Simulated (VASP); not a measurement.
## VSe: single point with LDA+U

The system is VSe.

```
V Se
1.0
     0.00000    3.02652    3.02652
     3.02652    0.00000    3.02652
     3.02652    3.02652    0.00000
V Se
1 1
Cartesian
  0.0000 0.0000 0.0000
  1.5133 1.5133 1.5133
```

The cell comes from a database or a generator and needn't be the stable form of this composition.

```
Program                : VASP 6.6.1
Task                   : single point
Functional             : LDA
Potentials or basis    : VASP PAW LDA potentials, release 64 (V_sv, Se)
Cutoff                 : 520 eV
k mesh                 : 5 × 5 × 5
Occupations            : gaussian, width 0.05 eV
Spin                   : collinear spin, ferromagnetic start
Starting moments       : [2.0, 0.0] μB
Hubbard terms          : V d U = 4 eV
Further INCAR settings : ALGO = Fast; EDIFF = 1e-06; NBANDS = 20
```

```json
{"Pressure": "-7.3 GPa", "Band gap on the k mesh": "none (metal or under the smearing width)", "Net moment": "3.00 μB per cell", "Site moments": "V +2.72; Se -0.13 μB", "Valence electrons inside the program's atomic spheres": "V 11.29; Se 3.88"}
```

Levels at points of the mesh, in eV from the Fermi level:
Spin up:
| k point | band 9 | band 10 | band 11 | band 12 | band 13 | band 14 |
| --- | --- | --- | --- | --- | --- | --- |
| (0.00, 0.00, 0.00) | -2.43 | -2.43 | 0.18 | 1.82 | 1.82 | 1.82 |
Spin down:
```
           k point  band 4  band 5  band 6  band 7  band 8  band 9  band 10  band 11  band 12  band 13
(0.00, 0.00, 0.00)  -36.78  -13.82   -2.93   -2.93   -2.93    0.75     2.62     2.62     4.27     4.27
```

Eigenvalues of the final occupation matrices:
```csv
site,spin,trace,eigenvalues
site 1 d,1,2.86,0.38 0.38 0.38 0.86 0.86
site 1 d,2,0.17,0.01 0.01 0.05 0.05 0.05
```

It took 22 s on 1 thread of Intel(R) Xeon(R) Platinum 8375C CPU @ 2.90GHz (Ice Lake), with other jobs on the host, peak memory 0.17 GiB.

The state reached can hang on the start; a lower one may exist.
